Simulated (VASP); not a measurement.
Consider the following.

```xyz
3
Lattice="0.0000 3.2495 3.2495 3.2495 0.0000 3.2495 3.2495 3.2495 0.0000" Properties=species:S:1:pos:R:3 pbc="T T T"
Na     1.6247     1.6247     1.6247
Na     4.8742     4.8742     4.8742
S      0.0000     3.2495     3.2495
```

These are PBEsol GGA, VASP's PBE PAW potentials (set 64) (plane waves; VASP) values and carry that method's errors. Settings: 480 eV cut-off, 6×6×6 Γ-centred mesh, Gaussian smearing of 0.050 eV, potentials Na_pv S.

Stress in GPa, positive for a compressed cell; the cube axes lie along x, y and z, and the ions stay on their sites.

```
strain                                      σxx    σyy    σzz
----------------------------------------  -----  -----  -----
none                                       0.05   0.05   0.05
εxx = -1.0 %, εyy = -1.0 %, εzz = -1.0 %   1.01   1.01   1.01
εyy = +1.0 %                              -0.12  -0.51  -0.12
```

### Question
Fit C11 and C12 to these rows, and predict the stress for εxx = -3.0 %, εyy = -3.0 %, εzz = -3.0 %.

### Answer
Least squares on Δσ_i = −C11 ε_i − C12 (ε_j + ε_k) over all components shown gives C11 = 58 GPa and C12 = 19 GPa, and so σxx, σyy, σzz = 2.91, 2.91, 2.91 GPa. The run gave 3.38, 3.38, 3.38 GPa; the difference holds the non-linear terms and numerical noise.

Left out are shears, moved atoms, failed runs and, from the fit, strains over 2.5 %.

The compound is Na2S in the antifluorite structure.
